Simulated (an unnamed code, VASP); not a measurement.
# Zn16Mo3S6 (MoS2 on Zn): VASP beside the unnamed code, part 2 of 2

Wanted: the spread between two codes on one cell, functional and k mesh.

VASP 6.6.1 and the unnamed code.

So far: The structure; VASP: single point, PBE with D3(BJ).

## Step 3: unnamed code: single point, PBE with D3(BJ)

Level of this step: the unnamed code beside VASP: Kohn-Sham DFT, plane waves, PBE with D3(BJ) (unnamed code).

The unnamed code runs on its default PAW (the set named soft_2) files.

The same cell, functional, mesh and smearing now go to the unnamed code, which takes its cutoff from its data sets.

File input.yaml:

```yaml
crystal:
  lattice:
    - [4.722180469, 2.726352165, 0.0]
    - [-4.722180469, 2.726352165, 0.0]
    - [0.0, 0.0, 30.10854992]
  atoms:
    - { symbol: Zn, position: [0.0, 0.0, 0.265705257] }
    - { symbol: Zn, position: [0.0, 0.5, 0.265705257] }
    - { symbol: Zn, position: [0.5, 0.0, 0.265705257] }
    - { symbol: Zn, position: [0.5, 0.5, 0.265705257] }
    - { symbol: Zn, position: [0.166666667, 0.333333333, 0.346189136] }
    - { symbol: Zn, position: [0.166666667, 0.833333333, 0.346189136] }
    - { symbol: Zn, position: [0.666666667, 0.333333333, 0.346189136] }
    - { symbol: Zn, position: [0.666666667, 0.833333333, 0.346189136] }
    - { symbol: Zn, position: [0.0, 0.0, 0.4220807594] }
    - { symbol: Zn, position: [0.0007062464, 0.4995110028, 0.4218157958] }
    - { symbol: Zn, position: [0.4988047564, 0.9992937536, 0.4218157958] }
    - { symbol: Zn, position: [0.5004889972, 0.5011952436, 0.4218157958] }
    - { symbol: Zn, position: [0.1641714801, 0.3333301229, 0.5002260307] }
    - { symbol: Zn, position: [0.1691586438, 0.8358285199, 0.5002260307] }
    - { symbol: Zn, position: [0.666666667, 0.333333333, 0.4979592551] }
    - { symbol: Zn, position: [0.6666698771, 0.8308413562, 0.5002260307] }
    - { symbol: Mo, position: [0.3335189011, 0.3333298588, 0.6468499294] }
    - { symbol: Mo, position: [0.6666701412, 0.0001890423, 0.6468499294] }
    - { symbol: Mo, position: [0.9998109577, 0.6664810989, 0.6468499294] }
    - { symbol: S, position: [0.3325652459, 0.9992600378, 0.5945235816] }
    - { symbol: S, position: [0.6666947918, 0.6674347541, 0.5945235816] }
    - { symbol: S, position: [0.0007399622, 0.3333052082, 0.5945235816] }
    - { symbol: S, position: [0.3328847738, 0.9995543494, 0.6989261368] }
    - { symbol: S, position: [0.6666695756, 0.6671152262, 0.6989261368] }
    - { symbol: S, position: [0.0004456506, 0.3333304244, 0.6989261368] }
hamiltonian:
  xc: pbe
  pseudopotentials: { kind: paw }
  dispersion: d3bj
kpoints:
  mp_grid: { grid: [9, 9, 1] }
scf:
  occupations: { method: methfessel_paxton, width: 0.1 }
  n_extra_bands: 10
efield:
  axis: 3
  dipole_correction: true
  ramp_width: 0.04
output:
  forces: true
  eigenvalues: true
```

The run is started by

```bash
$ dft run input.yaml --threads 8 --pin off --max-ram 18432MiB --backend cpu --events-out ev --progress --plain --runs-dir out
```

Numbers of over 12 decimals in the logs are rounded to 6 here.

What it wrote:

```text
scf.n_extra_bands = 10 over 135 filled bands (N_el = 270.0): the run solves 145 bands
Engine: dft, aarch64-unknown-linux-gnu
Pseudopotentials: kind: paw
Pseudopotential: Zn, paw, valence charge 12, recommended cutoff 420 eV (normal), Zn.paw
Pseudopotential: Mo, paw, valence charge 14, recommended cutoff 420 eV (normal), Mo.paw
Pseudopotential: S, paw, valence charge 6, recommended cutoff 420 eV (normal), S.paw
Functional definition: PBE
  parameter kappa = 0.804
  parameter beta = 0.066725
  exchange = pbe_x(kappa = kappa, mu = beta*pi^2/3)
  correlation = pbe_c(beta = beta)
Crystal: 25 atoms, lattice volume = 775.255 Å³
Basis set: ecut = 420 eV, 15059 PW (Γ), exchange–correlation on 80×80×432 points (8 copies of the dense FFT grid, shifted against one another)
Bands: 145, of which v1, the nominal top of the filled ones, is band 135 counted from 1 (134 counted from 0)
Symmetry: 3 space group operations
Space group: P3 (ITA 143), of the structure as read, at distance tolerance 9.2e-5 Å
k-points: 15 of 81 (time reversal used)
Non-local potential: Zn, projectors of the file, l = 0: 2, l = 1: 2, l = 2: 3, l = 3: 1
Non-local potential: Mo, projectors of the file, l = 0: 3, l = 1: 2, l = 2: 2, l = 3: 1
Non-local potential: S, projectors of the file, l = 0: 2, l = 1: 2, l = 2: 2
PAW form: soft (Blöchl's): semilocal exchange-correlation on the pseudo side does not see the compensation charge
PAW one-centre angular grid: Zn, 590 points (default); XC on 64 Gauss nodes
PAW one-centre angular grid: Mo, 590 points (default); XC on 64 Gauss nodes
PAW one-centre angular grid: S, 110 points (default); XC on 64 Gauss nodes
Initial density: superposition of atomic densities (neutral atoms: chi_scale 0, normalization atom), corrected by the library's trained network
Initial wavefunctions: pseudopotential atomic-orbital guess
Functional: x = pbe(κ = 0.804, μ = 0.219515), c = pbe(β = 0.066725)
SCF iter   1: F=—  HF=-73400.416023 eV  |F-HF|=—  |Δ(HF+E_count)|=         —  Δρ=3.23e-3  dr2=3.81e-1  ethr=1.77e-3  p=-0.115 e·Å  D=-2.67e-2 V/Å  ΔV_dip=0.80 eV  dr2_dipole=9.11e-3  V_vac-E_F(+/−)=4.97/4.16 eV  ⟨swp⟩=9.1  Hψ=11627  notcnv=0
efield: sawtooth ramp at fractional position 0.9623 (placed from the atoms, in the widest stretch of the axis that holds none; the zero of the levels goes with the place), width 0.0400; the density the first Hamiltonian is built on has a dipole p = -0.115 e·Å; the dipole correction subtracts the counter field D = -2.67e-2 V/Å, which shifts the + side's vacuum level by +0.80 eV against the − side's; the planar-averaged density in the ramp window peaks in size at 2.5e-5 e/Å³
preconditioner: auto → LDOS  [metal: Δε(μ)=0.058 eV  Ē_g=7.816 eV  σ=0.100 eV  W_gap=0.46  n_scr=122 (ndim 8)  ℏωp=20.9 eV  f_vac=0.459  D(μ)=3.86/eV (n_scr^D=8)  β→1.0]
SCF iter   2: F=—  HF=-73400.543634 eV  |F-HF|=—  |Δ(HF+E_count)|=   1.28e-1  S|Δr|=    0.00e0  Δρ=4.41e-3  dr2=1.09e0  ethr=1.41e-4  p=-0.096 e·Å  D=-2.25e-2 V/Å  ΔV_dip=0.68 eV  dr2_dipole=1.32e-1  V_vac-E_F(+/−)=4.91/4.23 eV  ⟨swp⟩=2.9  Hψ=4796  notcnv=0  defer=46
SCF iter   3: F=—  HF=-73400.443394 eV  |F-HF|=—  |Δ(HF+E_count)|=   1.00e-1  S|Δr|=    0.00e0  Δρ=2.18e-3  dr2=2.69e-1  ethr=1.41e-4  p=-0.035 e·Å  D=-8.06e-3 V/Å  ΔV_dip=0.24 eV  dr2_dipole=7.48e-4  V_vac-E_F(+/−)=4.47/4.23 eV  ⟨swp⟩=3.3  Hψ=4269  notcnv=0  defer=46
SCF iter   4: F=—  HF=-73400.419593 eV  |F-HF|=—  |Δ(HF+E_count)|=   2.38e-2  S|Δr|=    0.00e0  Δρ=9.99e-4  dr2=2.34e-2  ethr=9.95e-5  p=-0.067 e·Å  D=-1.57e-2 V/Å  ΔV_dip=0.47 eV  dr2_dipole=5.92e-3  V_vac-E_F(+/−)=4.71/4.24 eV  ⟨swp⟩=2.0  Hψ=2730  notcnv=0  defer=37
SCF iter   5: F=—  HF=-73400.416185 eV  |F-HF|=—  |Δ(HF+E_count)|=   3.41e-3  S|Δr|=    0.00e0  Δρ=1.49e-4  dr2=1.70e-3  ethr=8.68e-6  p=-0.057 e·Å  D=-1.32e-2 V/Å  ΔV_dip=0.40 eV  dr2_dipole=1.01e-3  V_vac-E_F(+/−)=4.65/4.25 eV  ⟨swp⟩=2.1  Hψ=3041  notcnv=0  defer=17
SCF iter   6: F=—  HF=-73400.416008 eV  |F-HF|=—  |Δ(HF+E_count)|=   1.77e-4  S|Δr|=    0.00e0  Δρ=8.18e-5  dr2=1.84e-4  ethr=6.30e-7  p=-0.053 e·Å  D=-1.24e-2 V/Å  ΔV_dip=0.37 eV  dr2_dipole=1.09e-4  V_vac-E_F(+/−)=4.64/4.26 eV  ⟨swp⟩=2.2  Hψ=4072  notcnv=0  defer=11
SCF iter   7: F=—  HF=-73400.415999 eV  |F-HF|=—  |Δ(HF+E_count)|=   8.86e-6  S|Δr|=    0.00e0  Δρ=3.42e-5  dr2=1.75e-5  ethr=6.82e-8  p=-0.052 e·Å  D=-1.22e-2 V/Å  ΔV_dip=0.37 eV  dr2_dipole=8.88e-6  V_vac-E_F(+/−)=4.63/4.27 eV  ⟨swp⟩=2.0  Hψ=3619  notcnv=0  defer=11
SCF iter   8: F=—  HF=-73400.416515 eV  |F-HF|=—  |Δ(HF+E_count)|=   5.16e-4  S|Δr|=    0.00e0  Δρ=1.83e-5  dr2=2.30e-6  ethr=6.50e-9  p=-0.052 e·Å  D=-1.21e-2 V/Å  ΔV_dip=0.37 eV  dr2_dipole=7.68e-7  V_vac-E_F(+/−)=4.63/4.27 eV  ⟨swp⟩=2.1  Hψ=3945  notcnv=0  defer=11
SCF iter   9: F=—  HF=-73400.416516 eV  |F-HF|=—  |Δ(HF+E_count)|=   1.18e-6  S|Δr|=    0.00e0  Δρ=5.62e-6  dr2=2.53e-7  ethr=8.51e-10  p=-0.052 e·Å  D=-1.21e-2 V/Å  ΔV_dip=0.36 eV  dr2_dipole=2.35e-8  V_vac-E_F(+/−)=4.63/4.27 eV  ⟨swp⟩=2.6  Hψ=4061  notcnv=0  defer=11
SCF iter  10: F=-73400.416516 eV  HF=-73400.416516 eV  |F-HF|=1.50e-8  |Δ(HF+E_count)|=   1.07e-7  S|Δr|=    0.00e0  Δρ=1.74e-6  dr2=2.62e-8  ethr=3.70e-11  p=-0.052 e·Å  D=-1.21e-2 V/Å  ΔV_dip=0.36 eV  dr2_dipole=3.36e-11  V_vac-E_F(+/−)=4.63/4.27 eV  ⟨swp⟩=13.9  Hψ=14085  notcnv=0
SCF 1 converged in 10 iterations: F = -73400.416516 eV  dr2 = 2.62e-8
  greatest PAW one-centre occupation: 0.998 electrons in one spin orbital (limit 2), on the Mo atom at site 18 (counted from 0), in its partial waves of l = 0
SCF converged after 10 iterations
Stability not checked: this state was not tested for a lower state beside it, because cold or Methfessel-Paxton smearing, or corrected tetrahedra, fill the levels in a way that the test cannot read (fill_not_monotonic; see scf.lower_state_search)
Free energy (F): -73400.416516 eV
Harris-Foulkes:  -73400.416516 eV  (|F-HF|=1.50e-8)
Internal energy: -73400.411440 eV  (E = F + TS)
E sigma→0 (E₀):  -73400.415247 eV
Entropy (-TS):   -0.005076 eV (-0.203 meV/atom)
Fermi energy:    3.723672 eV
Dipole field:    D = -0.012092 V/Å  (p = -0.051808 e·Å, saw-weighted, corrected)
Work function:   Φ+ = 4.6319 eV   Φ− = 4.2678 eV
Levels:          The Fermi level and band energies are counted from a zero that moves with the ramp; work functions are not
--- Per-component energies (eV) ---
  E_band       = -1667.285057
  E_kinetic    = 4060.319233
  E_local      = -365786.878510  (includes V_loc(G=0)·N_el)
  E_nonlocal   = 10371.070530
  E_hartree    = 179238.882350
  E_xc         = -3334.203850
  E_vxc        = -2050.321805  (∫ρ·V_xc dr)
  E_paw        = -42406.538604  (= ΣΔE_a)
  E_vpaw       = -6736.997744  (= ΣTr[D̂ρ^β])
  E_aug_tail   = -0.005522  (compensation charges beyond the density's cutoff)
  E_efield     = 0.000313  (sawtooth field / dipole correction)
  E_vefield    = -2.245963  (∫n·V_field dr)
  E_ewald      = 144465.921483
  E_disp       = -8.978863  (pairwise vdW)
  E_smearing   = -0.005076  (= −TS)
  E_closure    = 0.000000  (closes the sum)
  Σ components = -73400.416516   (vs F -73400.416516, Δ=0.00e0)
--- Forces (eV/Å), atoms counted from 1 ---
  atom   1  Zn    -0.00000000     0.00000000     0.10492849
  atom   2  Zn     0.00101609     0.00468092     0.10448719
  atom   3  Zn     0.00354575    -0.00322042     0.10448719
  atom   4  Zn    -0.00456184    -0.00146050     0.10448719
  atom   5  Zn     0.00683562    -0.00473344    -0.14309396
  atom   6  Zn    -0.00751709    -0.00355310    -0.14309396
  atom   7  Zn     0.00000000    -0.00000000    -0.15164464
  atom   8  Zn     0.00068147     0.00828654    -0.14309396
  atom   9  Zn    -0.00000000     0.00000000     0.01969850
  atom  10  Zn     0.00490652     0.00470574     0.01854571
  atom  11  Zn     0.00162203    -0.00660204     0.01854571
  atom  12  Zn    -0.00652855     0.00189630     0.01854571
  atom  13  Zn     0.00079839     0.00537202     0.01449825
  atom  14  Zn     0.00425311    -0.00337744     0.01449825
  atom  15  Zn     0.00000000    -0.00000000    -0.00252703
  atom  16  Zn    -0.00505150    -0.00199458     0.01449825
  atom  17  Mo    -0.00658737    -0.00469346    -0.01191043
  atom  18  Mo     0.00735834    -0.00335810    -0.01191043
  atom  19  Mo    -0.00077098     0.00805156    -0.01191043
  atom  20  S     -0.00180220    -0.00223502     0.01079491
  atom  21  S     -0.00103448     0.00267826     0.01079491
  atom  22  S      0.00283668    -0.00044324     0.01079491
  atom  23  S     -0.00022787     0.01485296     0.01653946
  atom  24  S      0.01297697    -0.00722913     0.01653946
  atom  25  S     -0.01274910    -0.00762382     0.01653946
  max |Σ_I F_I| component: 3.87e-5 eV/Å
--- Band table (eV; the first three rows and the last of 15) ---
  k-point 0: bands = [... 131 lower, 2.3115, 2.3115, 2.3634, 2.4603, 2.9026, 4.1057, 4.1803, 4.1803, ... 6 higher]
  k-point 1: bands = [... 131 lower, 2.3242, 2.6024, 2.6338, 2.8131, 2.9099, 4.0201, 4.0693, 4.2977, ... 6 higher]
  k-point 2: bands = [... 131 lower, 2.6246, 2.9337, 3.0974, 3.1198, 3.1745, 4.5207, 4.5751, 4.5893, ... 6 higher]
  k-point 14: bands = [... 131 lower, 3.5031, 3.5573, 3.8862, 4.2667, 4.2684, 4.2834, 4.6339, 4.6709, ... 6 higher]
```

Elapsed: 61 s, on 8 threads of Arm Neoverse N1, shared host; peak memory 4.6 GiB; 8 min of CPU time.

Reading the cycles: dr2 is the Hartree energy of the density residual (eV), the measure of convergence; HF is the Harris–Foulkes estimate of the energy, which meets the free energy F at convergence.

## Step 4: Side by side

Known differences besides the PAW data sets themselves: the cutoff is 420 eV in the unnamed code and 330 eV in VASP (PREC = Normal). Total energies have different zeros and are not compared.

Both answers:

| quantity | unnamed code | VASP | difference |
| --- | --- | --- | --- |
| work function, lower of the two faces (eV) | 4.27 | 4.26 | 0.00 |
| work function, higher of the two faces (eV) | 4.63 | 4.61 | +0.02 |

Forces on 10 of the 25 atoms, picked by the larger force of the two programs (eV/Å; atoms numbered as in POSCAR):

| atom | unnamed code x, y, z | VASP x, y, z |
| --- | --- | --- |
| Zn1 | 0.000, 0.000, 0.105 | 0.000, 0.000, 0.102 |
| Zn2 | 0.001, 0.005, 0.104 | 0.001, 0.005, 0.102 |
| Zn3 | 0.004, -0.003, 0.104 | 0.004, -0.003, 0.102 |
| Zn4 | -0.005, -0.001, 0.104 | -0.005, -0.001, 0.102 |
| Zn5 | 0.007, -0.005, -0.143 | 0.007, -0.005, -0.151 |
| Zn6 | -0.008, -0.004, -0.143 | -0.008, -0.004, -0.151 |
| Zn7 | 0.000, 0.000, -0.152 | 0.000, 0.000, -0.159 |
| Zn8 | 0.001, 0.008, -0.143 | 0.001, 0.008, -0.151 |
| Zn9 | 0.000, 0.000, 0.020 | 0.000, 0.000, 0.024 |
| Zn10 | 0.005, 0.005, 0.019 | 0.007, 0.005, 0.021 |

The forces differ by 3.7 meV/Å r.m.s., which is 8.5 % of the r.m.s. force of 0.04 eV/Å (both taken over all components, held atoms included).

## Step 5: What came out

| Property | Result |
| --- | --- |
| r.m.s. force difference (single point, PBE with D3(BJ)) | 3.7 meV/Å |

**Reading.** The r.m.s. force difference is 3.7 meV/Å (single point, PBE with D3(BJ)), within the 12 meV/Å picked in this series as the mark of a large difference. Differences of this kind measure data sets and numerical settings, not the functional's error against experiment.

[Lines on the potential files, build, host, timing and source positions are cut from VASP's logs without a mark.]

[Logs are printed without paths, hosts, clocks, repeated set-up lines and the standing remarks that a program may print on its own settings, such as how far it seeks lower states.]

[Hosts, paths, dates, database ids (printed as entryN), source tags and the programs' standing remarks are cut or masked in the printed files.]
